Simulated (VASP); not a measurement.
Here is the system:

```
FeO
1.0
    4.50858     2.48608     2.48608
    2.48608     4.50858     2.48608
    2.48608     2.48608     4.50858
Fe O
2 2
Direct
  0.00000   0.00000   0.00000
  0.50000   0.50000   0.50000
  0.25000   0.25000   0.25000
  0.75000   0.75000   0.75000
```
Starting moments (μB, in the order of the record's atoms Fe Fe O O): 4.0 -4.0 0.0 0.0.

All values below come from PBE GGA, VASP's PBE PAW potentials (set 64) (plane waves; VASP). Run with 520 eV cut-off, 11×11×11 Γ-centred mesh, first-order Methfessel-Paxton smearing of 0.10 eV, potentials Fe O.

Problem. Predict the cell moment, energy per atom (σ→0), band gap (on the k-mesh) with the smallest direct gap where there is one.

Solution. 
```yaml
band gap (on the k-mesh): none (metal, semimetal or under 0.01 eV)
cell_moment: 0.00 μB
energy per atom (σ→0): -7.488 eV/atom
```

Problem. Give the moment on each site (PAW-sphere projection).

Solution. 
```json
[
 {"site": "Fe1", "moment (μB)": "3.39"},
 {"site": "Fe2", "moment (μB)": "-3.39"},
 {"site": "O3", "moment (μB)": "0.00"},
 {"site": "O4", "moment (μB)": "0.00"}
]
```

Total energies compare only between runs with the same potentials, cut-off and functional.

The compound is FeO in the rock salt, AFM-II order structure. It was relaxed first. The start is the result of an earlier pass.
